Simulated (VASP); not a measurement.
Output of a VASP run:

File OSZICAR:
```
       N       E                     dE             d eps       ncg     rms          rms(c)
DAV:   1     0.190898870746E+03    0.19090E+03   -0.11424E+04  6344   0.165E+03
DAV:   2    -0.129711547028E+02   -0.20387E+03   -0.19674E+03  7191   0.544E+02
DAV:   3    -0.243117566106E+02   -0.11341E+02   -0.10955E+02  8804   0.111E+02
DAV:   4    -0.250100111839E+02   -0.69825E+00   -0.69461E+00  9789   0.270E+01
DAV:   5    -0.250357247737E+02   -0.25714E-01   -0.25676E-01  9222   0.383E+00    0.139E+01
DAV:   6    -0.218982573837E+02    0.31375E+01   -0.13733E+01 10522   0.390E+01    0.484E+00
DAV:   7    -0.218035807477E+02    0.94677E-01   -0.60502E-01  8397   0.926E+00    0.313E+00
DAV:   8    -0.217908776610E+02    0.12703E-01   -0.17104E-01  8684   0.422E+00    0.774E-01
DAV:   9    -0.217873200363E+02    0.35576E-02   -0.41747E-02  8787   0.200E+00    0.465E-01
DAV:  10    -0.217870423189E+02    0.27772E-03   -0.33422E-03  8925   0.791E-01    0.121E-01
DAV:  11    -0.217869742707E+02    0.68048E-04   -0.54432E-04  8148   0.239E-01    0.341E-02
DAV:  12    -0.217869736899E+02    0.58073E-06   -0.22666E-05  9126   0.687E-02    0.644E-03
DAV:  13    -0.217869736583E+02    0.31620E-07   -0.11615E-06  9281   0.108E-02    0.498E-03
DAV:  14    -0.217869739058E+02   -0.24750E-06   -0.16936E-07  5408   0.719E-03    0.976E-04
DAV:  15    -0.217869738954E+02    0.10465E-07   -0.52096E-08  3942   0.285E-03
   1 F= -.21786974E+02 E0= -.21787024E+02  d E =0.149360E-03
```

### OUTCAR
```
------------------------ aborting loop because EDIFF is reached ----------------------------------------
  FORCE on cell =-STRESS in cart. coord.  units (eV):
  Direction    XX          YY          ZZ          XY          YZ          ZX
  --------------------------------------------------------------------------------------
  Total        3.8523253      1.2112550      3.8523253      0.0000000     -0.0000000      0.0000000
  in kB      312.8357714     98.3623822    312.8357714      0.0000000     -0.0000000      0.0000000
  external PRESSURE =     241.3446416 kB  Pullay stress =       0.0000000 kB
  volume of cell :       19.73
      direct lattice vectors                 reciprocal lattice vectors
     0.000000000  2.188674713  2.123014472    -0.235514174  0.228448749  0.235514174
     2.123014472  0.000000000  2.123014472     0.235514174 -0.228448749  0.235514174
     2.123014472  2.188674713  0.000000000     0.235514174  0.228448749 -0.235514174
  FREE ENERGIE OF THE ION-ELECTRON SYSTEM (eV)
  ---------------------------------------------------
  free  energy   TOTEN  =       -21.7869738954 eV

  energy  without entropy=      -21.7871232555  energy(sigma->0) =      -21.78702368
```
(Selected blocks of OUTCAR.)

File POSCAR:
```
NbN
1
    0.0000000000     2.1886747133     2.1230144719
    2.1230144719     0.0000000000     2.1230144719
    2.1230144719     2.1886747133     0.0000000000
Nb N
1 1
Direct
  1.0000000000   0.0000000000   0.0000000000
  0.5000000000   0.5000000000   0.5000000000
```

**Question.** Write an INCAR and KPOINTS that could have produced this output.

**Answer.** This is not unique; one that fits is the input of the run itself, PBEsol GGA, plane waves, VASP's PBE PAW potentials (set 64).

File KPOINTS:
```
Automatic mesh
0
Gamma
14 14 14
0 0 0
```

INCAR:
```
! general
SYSTEM   =  NbN
PREC     =  Accurate
ENCUT    =  600   ! plane-wave cut-off (eV)
LREAL    =  F
LASPH    =  T   ! aspherical one-centre terms

! electronic loop
EDIFF    =  1E-7   ! SCF stop (eV)
NELM     =  100
ALGO     =  Normal   ! blocked Davidson
LMAXMIX  =  4   ! l cut-off of mixed one-centre charges

! smearing
ISMEAR   =  1   ! Methfessel-Paxton
SIGMA    =  0.1   ! width (eV)

! functional
GGA      =  PS   ! PBEsol

! ions
ISIF     =  2

! output
LWAVE    =  F
LCHARG   =  F
```

POTCAR, in this order: Nb_sv N (PBE.64 set). Program: vasp_std.

The compound is NbN in the rock salt structure, the cubic δ form, which competes with hexagonal ones. This cell was strained or had an atom moved on purpose. VASP warned that the highest band is occupied, so more bands are needed.
